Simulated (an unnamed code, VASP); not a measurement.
**WO2 in two plane-wave programs**

One calculation is typed for both programs; each brings its own data sets. How far apart do they land? Of the first pair: The structure shown is the end of the unnamed-code relaxation below.

Main program and level: unnamed code; plane waves, with VASP 6.6.1 beside it; LDA.

## Step 1: Set-up

The cell holds 3 atoms: 1 W and 2 O. Cell: a = 2.793 Å, b = 2.793 Å, c = 28.700 Å, α = 90.0°, β = 90.0°, γ = 120.0°. Vacuum lies along c.

## Step 2: unnamed code: relaxation, LDA

The unnamed code runs on its PAW soft_1 files.

This run makes the geometry at which the two programs are then compared.

File input.yaml:

```yaml
crystal:
  lattice:
    - [2.7927317448, 0.0, 0.0]
    - [-1.3963658724, 2.418576637, 0.0]
    - [0.0, 0.0, 28.7]
  atoms:
    - { symbol: W, position: [0.3333333333, 0.6666666667, 0.3484320557] }
    - { symbol: O, position: [0.6666666667, 0.3333333333, 0.3908030299] }
    - { symbol: O, position: [0.6666666667, 0.3333333333, 0.3060610816] }
  periodic: [true, true, false]
kpoints:
  mp_grid: { grid: [12, 12, 1] }
hamiltonian:
  xc: lda
  pseudopotentials: { kind: paw, paw: { folder: soft_1 }, xc_functional: pbe }
scf:
  occupations: { method: fixed }
output:
  forces: true
  stress: true
  eigenvalues: true
relax:
  adjacent_minimum: "off"
  f_tol: 0.001
  max_steps: 60
  cell: { stress_2d_tol: 0.002 }
```

Run with:

```bash
$ dft run input.yaml --threads 4 --pin off --max-ram 16384MiB --backend cpu --events-out ev --progress --plain --runs-dir out
```

Numbers of over 12 decimals in the logs are rounded to 6 here.

Log:

```text
Engine: dft, aarch64-unknown-linux-gnu
Pseudopotentials: kind: paw
Pseudopotential: W, paw, valence charge 14, recommended cutoff 420 eV (normal), soft_1/W.paw
Pseudopotential: O, paw, valence charge 6, recommended cutoff 420 eV (normal), soft_1/O.paw
Functional definition: SPW92
  exchange = slater_x
  correlation = pw_c
Crystal: 3 atoms, lattice volume = 193.852 Å³
Basis set: ecut = 420 eV, 3827 PW (Γ)
Bands: 17, of which v1, the nominal top of the filled ones, is band 13 counted from 1 (12 counted from 0)
Symmetry: 12 space group operations
Space group: P-6m2 (ITA 187), of the structure as read, at distance tolerance 5.8e-5 Å
k-points: 19 of 144 (time reversal used)
Non-local potential: W, projectors of the file, l = 0: 3, l = 1: 2, l = 2: 2, l = 3: 1
Non-local potential: O, projectors of the file, l = 0: 2, l = 1: 2, l = 2: 1
PAW form: soft (Blöchl's): semilocal exchange-correlation on the pseudo side does not see the compensation charge
PAW frozen core: W, regenerated for the run's functional, and the local potential with it (the file was generated under x = pbe(κ = 0.804, μ = 0.219515), c = pbe(β = 0.066725))
PAW frozen core: O, regenerated for the run's functional, and the local potential with it (the file was generated under x = pbe(κ = 0.804, μ = 0.219515), c = pbe(β = 0.066725))
PAW one-centre angular grid: W, 590 points (default); XC on 64 Gauss nodes
PAW one-centre angular grid: O, 110 points (default); XC on 64 Gauss nodes
Initial density: superposition of atomic densities (neutral atoms: chi_scale 0, normalization atom)
Initial wavefunctions: pseudopotential atomic-orbital guess
Functional: x = slater, c = lda
SCF iter   1: F=—  HF=-11244.330415 eV  |F-HF|=—  |Δ(HF+E_count)|=         —  Δρ=6.69e-2  dr2=9.04e0  ethr=3.10e-3  ⟨swp⟩=7.9  Hψ=2259  notcnv=0  defer=31
preconditioner: auto → none  [insulator: Δε(μ)=1.953 eV  Ē_g=13.581 eV  n_scr=16 (ndim 8)  ℏωp=11.3 eV  f_vac=0.801  ε∞_Penn≈1.7]
SCF iter   2: F=—  HF=-11244.486555 eV  |F-HF|=—  |Δ(HF+E_count)|=   1.56e-1  Δρ=7.65e-2  dr2=1.25e1  ethr=3.10e-3  ⟨swp⟩=6.6  Hψ=1514  notcnv=0  defer=30
SCF iter   3: F=—  HF=-11242.192435 eV  |F-HF|=—  |Δ(HF+E_count)|=    2.29e0  Δρ=1.29e-2  dr2=1.07e-1  ethr=3.10e-3  ⟨swp⟩=5.7  Hψ=1217  notcnv=0  defer=28
SCF iter   4: F=—  HF=-11242.170621 eV  |F-HF|=—  |Δ(HF+E_count)|=   2.18e-2  Δρ=5.03e-3  dr2=2.69e-2  ethr=4.13e-4  ⟨swp⟩=4.0  Hψ=895  notcnv=0  defer=36
SCF iter   5: F=—  HF=-11242.165031 eV  |F-HF|=—  |Δ(HF+E_count)|=   5.59e-3  Δρ=8.76e-4  dr2=1.78e-3  ethr=1.03e-4  ⟨swp⟩=4.1  Hψ=688  notcnv=0  defer=38
SCF iter   6: F=—  HF=-11242.164717 eV  |F-HF|=—  |Δ(HF+E_count)|=   3.15e-4  Δρ=2.79e-4  dr2=8.13e-5  ethr=6.85e-6  ⟨swp⟩=3.5  Hψ=780  notcnv=0  defer=38
SCF iter   7: F=—  HF=-11242.164799 eV  |F-HF|=—  |Δ(HF+E_count)|=   8.20e-5  Δρ=4.92e-5  dr2=1.76e-6  ethr=3.13e-7  ⟨swp⟩=4.3  Hψ=831  notcnv=0  defer=37
iter 8 did not close the SCF: its close was put off until two iterations running show no level that it waits for move by more than its bar (scf_convergence_deferred on its scf_iter line)
SCF iter   8: F=-11242.164799 eV  HF=-11242.164799 eV  |F-HF|=5.41e-8  |Δ(HF+E_count)|=   2.04e-7  Δρ=9.32e-6  dr2=8.07e-8  ethr=3.85e-10  ⟨swp⟩=15.1  Hψ=3085  notcnv=0
iter 9 did not close the SCF: its close was put off until two iterations running show no level that it waits for move by more than its bar (scf_convergence_deferred on its scf_iter line)
SCF iter   9: F=-11242.164799 eV  HF=-11242.164799 eV  |F-HF|=3.26e-9  |Δ(HF+E_count)|=   3.58e-8  Δρ=2.43e-6  dr2=5.03e-9  ethr=3.11e-10  ⟨swp⟩=4.9  Hψ=1610  notcnv=0
SCF iter  10: F=-11242.164799 eV  HF=-11242.164799 eV  |F-HF|=1.38e-10  |Δ(HF+E_count)|=   2.23e-9  Δρ=4.59e-7  dr2=2.09e-10  ethr=1.93e-11  ⟨swp⟩=3.8  Hψ=1475  notcnv=0
SCF 1 converged in 10 iterations: F = -11242.164799 eV  dr2 = 2.09e-10
  greatest PAW one-centre occupation: 0.999 electrons in one spin orbital (limit 2), on the W atom at site 0 (counted from 0), in its partial waves of l = 0
relax step   1: F+E_penalty+E_count = -11242.16479856 eV  Δ(F+E_penalty+E_count) = +0.000e0 eV  max|allowed force component| = 1.039e-3 eV/Å  Δτ_max = 0.0000 Å  P = +0.001 N/m  Ω = 193.852 Å³  fix = [c, alpha, beta]  reactions: c +0.000 N/m  (10 SCF iters, dr2 threshold 1.00e-7 eV, accepted)
[...]
relax step   2: F+E_penalty+E_count = -11242.16480100 eV  Δ(F+E_penalty+E_count) = -2.445e-6 eV  max|allowed force component| = 3.203e-4 eV/Å  Δτ_max = 0.0001 Å  P = +0.002 N/m  Ω = 193.849 Å³  energy of the carried Pulay correction = +2.422e-6 eV  fix = [c, alpha, beta]  reactions: c +0.000 N/m  (5 SCF iters, dr2 threshold 6.75e-11 eV, accepted)
[...]
relax step   3: F+E_penalty+E_count = -11242.16479913 eV  Δ(F+E_penalty+E_count) = +1.875e-6 eV  max|allowed force component| = 3.553e-6 eV/Å  Δτ_max = 0.0000 Å  P = +0.000 N/m  Ω = 193.852 Å³  energy of the carried Pulay correction = +5.349e-7 eV  fix = [c, alpha, beta]  reactions: c +0.000 N/m  (5 SCF iters, dr2 threshold 8.30e-12 eV, accepted)
[...]
relax step   4: F+E_penalty+E_count = -11242.16479913 eV  Δ(F+E_penalty+E_count) = +8.913e-11 eV  max|allowed force component| = 3.180e-6 eV/Å  Δτ_max = 0.0000 Å  P = +0.000 N/m  Ω = 193.852 Å³  fix = [c, alpha, beta]  reactions: c +0.000 N/m  stress off target by 6.56e-5 N/m on what of the cell is left free  SCF on the basis re-selected at this cell (its energy is not comparable with the rows above)  (10 SCF iters)
basis re-selected at this cell: Δ(F+E_penalty+E_count) = +8.913e-11 eV, ΔP = -0.000 N/m vs the last step (what re-selecting the basis moved, of the pressure what is left beyond the Pulay correction that the steps carried, after the strain that the cell walked since its last selection, with what the two solves' SCF thresholds leave and, on support functions, any second-order correction that the steps lacked; it is no  [...]
SCF converged after 10 iterations
Free energy (F): -11242.164799 eV
Harris-Foulkes:  -11242.164799 eV  (|F-HF|=7.46e-11)
Internal energy: -11242.164799 eV  (E = F + TS)
E sigma→0 (E₀):  -11242.164799 eV
Fermi energy:    -6.552318 eV
--- Per-component energies (eV) ---
  E_band       = -712.295880
  E_kinetic    = 758.305179
  E_local      = -56351.859508  (includes V_loc(G=0)·N_el)
  E_nonlocal   = 88.618948
  E_hartree    = 27729.931446
  E_xc         = -406.496637
  E_vxc        = -412.264897  (∫ρ·V_xc dr)
  E_paw        = -8627.172407  (= ΣΔE_a)
  E_vpaw       = -254.960239  (= ΣTr[D̂ρ^β])
  E_aug_tail   = 0.001754  (compensation charges beyond the density's cutoff)
  E_ewald      = 25566.029334
  E_core_change = 0.477092  (= ΣΔE_core)
  E_smearing   = -0.000000  (= −TS)
  E_closure    = 0.000000  (closes the sum)
  Σ components = -11242.164799   (vs F -11242.164799, Δ=0.00e0)
--- Forces (eV/Å), atoms counted from 1 ---
  atom   1  W      0.00000000     0.00000000     0.00000000
  atom   2  O     -0.00000000     0.00000000     0.00000318
  atom   3  O     -0.00000000     0.00000000    -0.00000318
  max |Σ_I F_I| component: 1.55e-16 eV/Å
--- 2D stress c σ (N/m, compression-positive) ---
        0.000066      -0.000000      -0.000000
        0.000000       0.000066      -0.000000
       -0.000000      -0.000000       0.000000
  P = ½ c Tr σ = 0.0001 N/m
--- Band table (eV; the first three rows and the last of 19) ---
  k-point 0: bands = [... 9 lower, -11.2802, -11.2802, -10.2750, -6.5523, -4.5581, -4.5581, -3.5561, -3.5561]
  k-point 1: bands = [... 9 lower, -11.5737, -11.4254, -10.0854, -6.7966, -4.5263, -4.4244, -3.6821, -3.3539]
  k-point 2: bands = [... 9 lower, -12.0896, -11.7890, -9.9084, -7.4770, -4.3976, -4.0627, -3.7766, -2.8386]
  k-point 18: bands = [... 9 lower, -12.5031, -11.1509, -10.5760, -8.2520, -5.1434, -1.8733, -1.7380, -1.2635]
--- Relaxed structure (3 steps of the walk, 3 accepted, 1 SCFs on fresh bases) ---
  F+E_penalty+E_count = -11242.16479913 eV   max|allowed force component| = 3.180e-6 eV/Å   (the final SCF, on the basis selected at the relaxed cell)
  cell:  # Å, volume = 193.8515 Å³
    - [2.792726, 0, 0]
    - [-1.396363, 2.418572, 0]
    - [0, 0, 28.7]
  atoms:
    - { symbol: W, position: [0.333333, 0.666667, 0.348432] }
    - { symbol: O, position: [0.666667, 0.333333, 0.390804] }
    - { symbol: O, position: [0.666667, 0.333333, 0.306060] }
```

Elapsed: 7.7 s, on 4 threads of Arm Neoverse V2, shared host; peak memory 0.43 GiB.

## Step 3: VASP: single point, LDA, relaxed cell, pair 1

The same cell, functional (in two slightly different forms) and mesh now go to VASP, with its own data sets.

Lines of VASP's logs that name or quote its potential files are left out.

File INCAR:

```
SYSTEM = WO2
PREC = Accurate
ENCUT = 520
EDIFF = 1E-06
NELM = 120
ISMEAR = 0
SIGMA = 0.01
LREAL = .FALSE.
ALGO = Normal
GGA = CA
NBANDS = 15
LASPH = .TRUE.
LORBIT = 11
LWAVE = .FALSE.
LCHARG = .FALSE.
ISIF = 2
LDIPOL = .TRUE.
IDIPOL = 3
DIPOL = 0.5 0.5 0.348
LVHAR = .TRUE.
GGA_COMPAT = .FALSE.
EFERMI = MIDGAP
NELMDL = -8
KPAR = 2
```

File POSCAR:

```
WO2
1.0
    2.7927259918      0.0000000000      0.0000000000
   -1.3963629959      2.4185716547      0.0000000000
    0.0000000000      0.0000000000     28.7000000000
W O
1 2
Direct
    0.3333333333      0.6666666667      0.3484320557
    0.6666666667      0.3333333333      0.3908042388
    0.6666666667      0.3333333333      0.3060598727
```

File KPOINTS:

```
Automatic mesh
0
Gamma
12 12 1
0 0 0
```

PAW data sets: W and O (LDA family, release 64).

Run with:

```bash
$ mpirun -np 2 vasp_std
```

Log:

```text
[banner, memory and clock lines left out]
running    2 mpi-ranks, on    1 nodes
 distrk:  each k-point on    1 cores,    2 groups
 distr:  one band on    1 cores,    1 groups

 POSCAR found type information on POSCAR W O
 POSCAR found :  2 types and       3 ions
 LDA part: xc-table for (Slater(with rela. corr.)+CA(PZ))
 , standard interpolation
 POSCAR, INCAR and KPOINTS ok, starting setup
 FFT: planning ... GRIDC
 FFT: planning ... GRID_SOFT
 FFT: planning ... GRID
 WAVECAR not read
 entering main loop
       N       E                     dE             d eps       ncg     rms          rms(c)
DAV:   1     0.171463594011E+03    0.17146E+03   -0.68120E+03   578   0.892E+02
DAV:   2    -0.150304106785E+02   -0.18649E+03   -0.17053E+03  1010   0.213E+02
DAV:   3    -0.356893133719E+02   -0.20659E+02   -0.20489E+02   815   0.938E+01
DAV:   4    -0.359841456455E+02   -0.29483E+00   -0.29380E+00   726   0.134E+01
DAV:   5    -0.359874053949E+02   -0.32597E-02   -0.32584E-02   766   0.123E+00
DAV:   6    -0.359874711741E+02   -0.65779E-04   -0.65779E-04   733   0.175E-01
DAV:   7    -0.359874728825E+02   -0.17084E-05   -0.17085E-05   801   0.235E-02
DAV:   8    -0.359874729362E+02   -0.53656E-07   -0.53626E-07   598   0.413E-03    0.424E+01
DAV:   9    -0.320464113779E+02    0.39411E+01   -0.15573E+01   773   0.356E+01    0.140E+01
DAV:  10    -0.318028830991E+02    0.24353E+00   -0.30739E+00   752   0.180E+01    0.133E+01
DAV:  11    -0.315856245025E+02    0.21726E+00   -0.45719E-01   810   0.732E+00    0.330E+00
DAV:  12    -0.315791337456E+02    0.64908E-02   -0.47061E-02   731   0.208E+00    0.993E-01
DAV:  13    -0.315790584627E+02    0.75283E-04   -0.87921E-04   787   0.243E-01    0.537E-01
DAV:  14    -0.315789656024E+02    0.92860E-04   -0.41413E-04   731   0.161E-01    0.224E-01
DAV:  15    -0.315789774527E+02   -0.11850E-04   -0.12586E-05   780   0.320E-02    0.102E-01
DAV:  16    -0.315789871707E+02   -0.97180E-05   -0.27778E-06   773   0.128E-02    0.434E-02
DAV:  17    -0.315790023382E+02   -0.15167E-04   -0.65389E-07   607   0.625E-03    0.460E-03
DAV:  18    -0.315790145730E+02   -0.12235E-04   -0.15662E-07   621   0.374E-03    0.120E-03
DAV:  19    -0.315790338291E+02   -0.19256E-04   -0.30719E-07   574   0.221E-03    0.110E-02
DAV:  20    -0.315790394572E+02   -0.56281E-05   -0.11531E-07   642   0.155E-03    0.203E-03
DAV:  21    -0.315790410528E+02   -0.15956E-05   -0.36018E-08   649   0.886E-04    0.586E-04
DAV:  22    -0.315790414158E+02   -0.36297E-06   -0.10412E-08   607   0.512E-04
   1 F= -.31579041E+02 E0= -.31579041E+02  d E =0.000000E+00
```

From OUTCAR (step 3):

```text
ion  position               nearest neighbor table
   1  0.333  0.667  0.348-   3 2.02   3 2.02   3 2.02   2 2.02   2 2.02   2 2.02
   2  0.667  0.333  0.391-   1 2.02   1 2.02   1 2.02
   3  0.667  0.333  0.306-   1 2.02   1 2.02   1 2.02

  LATTYP: Found a hexagonal cell.
 ALAT       =     2.7927259918
 C/A-ratio  =    10.2766974219

 Subroutine GETGRP returns: Found 12 space group operations
 (whereof  6 operations were pure point group operations)

The static configuration has the point symmetry C_3v.
 The point group associated with its full space group is D_3h.

 Found     19 irreducible k-points:

   k-points           NKPTS =     19   k-points in BZ     NKDIM =     19   number of bands    NBANDS=     15

   dimension x,y,z NGX =    24 NGY =   24 NGZ =  216
   dimension x,y,z NGXF=    48 NGYF=   48 NGZF=  432

   ENCUT  =  520.0 eV  38.22 Ry    6.18 a.u.   5.19  5.19 53.36*2*pi/ulx,y,z

   NELECT =      18.0000    total number of electrons

 k-points in reciprocal lattice and weights: Automatic mesh
   0.00000000  0.00000000  0.00000000       0.007
   0.08333333  0.00000000  0.00000000       0.042
   0.16666667 -0.00000000  0.00000000       0.042
   0.25000000 -0.00000000  0.00000000       0.042
   0.33333333  0.00000000  0.00000000       0.042
   0.41666667  0.00000000  0.00000000       0.042
   0.50000000 -0.00000000  0.00000000       0.021
   0.08333333  0.08333333  0.00000000       0.042
   0.16666667  0.08333333  0.00000000       0.083
[...]
0.33333333  0.25000000  0.00000000       0.083
   0.33333333  0.33333333  0.00000000       0.014

 dipolmoment           0.000000      0.000000      0.000000 electrons x Angstroem

 average (electrostatic) potential at core
       1 -52.0826       2 -82.2395       3 -82.2395

 E-fermi :  -3.9173

 k-point     1 :       0.0000    0.0000    0.0000
  band No.  band energies     occupation
    ...
      5     -10.8834      2.00000
      6      -9.3093      2.00000
      7      -9.3093      2.00000
      8      -8.2762      2.00000
      9      -4.6037      2.00000
     10      -2.6344      0.00000
     11      -2.6344      0.00000
     12      -1.6538      0.00000
     13      -1.6538      0.00000
     14      -1.5077      0.00000
    ...

 k-point     2 :       0.0833    0.0000    0.0000
  band No.  band energies     occupation
    ...
      5     -10.7300      2.00000
      6      -9.6008      2.00000
      7      -9.4567      2.00000
      8      -8.0890      2.00000
      9      -4.8513      2.00000
     10      -2.6047      0.00000
     11      -2.5029      0.00000
     12      -1.7768      0.00000
     13      -1.4509      0.00000
     14      -1.0480      0.00000
    ...

 k-point     3 :       0.1667   -0.0000    0.0000
  band No.  band energies     occupation
    ...
      5     -10.3125      2.00000
      6     -10.1187      2.00000
      7      -9.8252      2.00000
      8      -7.9122      2.00000
      9      -5.5374      2.00000
     10      -2.4824      0.00000
     11      -2.1461      0.00000
     12      -1.8672      0.00000
     13      -0.9351      0.00000
     14       0.1423      0.00000
    ...

  Total        0.3443941      0.3443941      0.4786515      0.0000000      0.0000000      0.0000000
  in kB        2.8464078      2.8464078      3.9560412      0.0000000      0.0000000      0.0000000
  external PRESSURE =       3.2162856 kB  Pullay stress =       0.0000000 kB

  energy-cutoff  :      520.00
  volume of cell :      193.85
      direct lattice vectors                 reciprocal lattice vectors
     2.792725992  0.000000000  0.000000000     0.358073081  0.206733590  0.000000000
    -1.396362996  2.418571655  0.000000000     0.000000000  0.413467179  0.000000000
     0.000000000  0.000000000 28.700000000     0.000000000  0.000000000  0.034843206

 POSITION                                       TOTAL-FORCE (eV/Angst)
 -----------------------------------------------------------------------------------
     -0.00000      1.61238     10.00000        -0.000000      0.000000     -0.000000
      1.39636      0.80619     11.21608         0.000000     -0.000000      0.219968
      1.39636      0.80619      8.78392         0.000000     -0.000000     -0.219968
 -----------------------------------------------------------------------------------
    total drift:                               -0.000000      0.000000     -0.000011

  FREE ENERGIE OF THE ION-ELECTRON SYSTEM (eV)
  ---------------------------------------------------
  free  energy   TOTEN  =       -31.5790414158 eV

  energy  without entropy=      -31.5790414158  energy(sigma->0) =      -31.57904142

 vacuum level on the upper side and lower side of the slab         2.017         2.017

 total charge
# of ion       s       p       d       tot
------------------------------------------
    1        0.617   0.957   4.436   6.010
    2        1.570   3.433   0.000   5.003
    3        1.570   3.433   0.000   5.003
--------------------------------------------------
tot          3.758   7.823   4.436  16.017

[... 3 further parts left out ...]
```

The run ends at a pressure of 0.32 GPa, with forces up to 0.22 eV/Å.

## Step 4: Differences

Known differences besides the potentials themselves: the two LDA forms differ slightly; fixed occupations in the unnamed code, narrow Gaussian smearing in VASP; the unnamed code cuts the interaction across the vacuum, VASP repeats the sheet with a dipole correction (LDIPOL); the data sets hold 26 valence electrons in the unnamed code (on its PAW soft_1 files) and 18 in VASP; the cutoff is 420 eV in the unnamed code and 520 eV in VASP; VASP's log shows a relativistic correction to its local exchange, the unnamed code's none. Total energies have different zeros and are not compared.

Both answers:

```tsv
quantity	unnamed code	VASP	difference
gap on the k mesh (eV)	1.409	1.373	+0.036
```

Forces (eV/Å; atoms numbered as in POSCAR):

```tsv
atom	unnamed code x, y, z	VASP x, y, z
W1	0.000, 0.000, 0.000	0.000, 0.000, 0.000
O2	0.000, 0.000, 0.000	0.000, 0.000, 0.220
O3	0.000, 0.000, 0.000	0.000, 0.000, -0.220
```

The forces differ by 104 meV/Å r.m.s., where the r.m.s. force is 0.000 eV/Å in the unnamed code and 0.104 eV/Å in VASP: the atoms lie near their places of rest in the unnamed code, so a percentage would say little (all taken over all components). A gap on the mesh is an upper bound, since the band edges may lie between its points; neither run holds spin-orbit coupling, which can move the band edges of a compound of W. Where the cell holds vacuum, a pressure given here is an average over it and none of the material.

## Step 5: unnamed code: relaxation, LDA

The two programs are compared at the cell with which this relaxation starts, whose forces are those of its first step.

The structure compared here is the start of the unnamed-code relaxation; VASP solves that cell, so the two are compared at the walk's first step.

input.yaml, the sections that differ from step 2:

```yaml
crystal:
  lattice:
    - [2.82, 0.0, 0.0]
    - [-1.41, 2.44219, 0.0]
    - [0.0, 0.0, 20.0]
  atoms:
    - { symbol: W, position: [0.333333, 0.666667, 0.5] }
    - { symbol: O, position: [0.666667, 0.333333, 0.56125] }
    - { symbol: O, position: [0.666667, 0.333333, 0.43875] }
  periodic: [true, true, false]
scf:
  occupations: { method: gaussian, width: 0.02 }
relax:
  adjacent_minimum: "off"
  f_tol: 0.005
  max_steps: 80
  cell: { stress_2d_tol: 0.02 }
# kpoints, hamiltonian, output: as in step 2
```

Run with:

```bash
$ dft run input.yaml --threads 4 --pin off --max-ram 16384MiB --backend cpu --events-out ev --progress --plain --runs-dir out
```

Log:

```text
[...]
--- Relaxed structure (5 steps of the walk, 5 accepted, 2 SCFs on fresh bases) ---
[...]
cell:  # Å, volume = 193.8523 Å³
    - [2.792732, 0.0, 0.0]
    - [-1.396366, 2.418577, 0.0]
    - [0.0, 0.0, 28.700000]
  atoms:
    - { symbol: W, position: [0.333333, 0.666667, 0.348432] }
    - { symbol: O, position: [0.666667, 0.333333, 0.390803] }
    - { symbol: O, position: [0.666667, 0.333333, 0.306061] }
[key lines of the parts left out:]
SCF converged after 6 iterations
Free energy (F): -11242.164799 eV
Fermi energy:    -5.847824 eV
P = ½ c Tr σ = 0.0013 N/m
```

Wall time 13 s (4 threads of Arm Neoverse V2, shared host); peak memory 0.44 GiB.

[end of part 1 of 2]

[Lines on the potential files, build, host, timing and source positions are cut from VASP's logs without a mark.]

[Logs are printed without paths, hosts, clocks, repeated set-up lines and the standing remarks that a program may print on its own settings, such as how far it seeks lower states.]

[Hosts, paths, dates, database ids (printed as entryN), source tags and the programs' standing remarks are cut or masked in the printed files.]

[VASP runs that did not converge can be left out without a line of their own.]
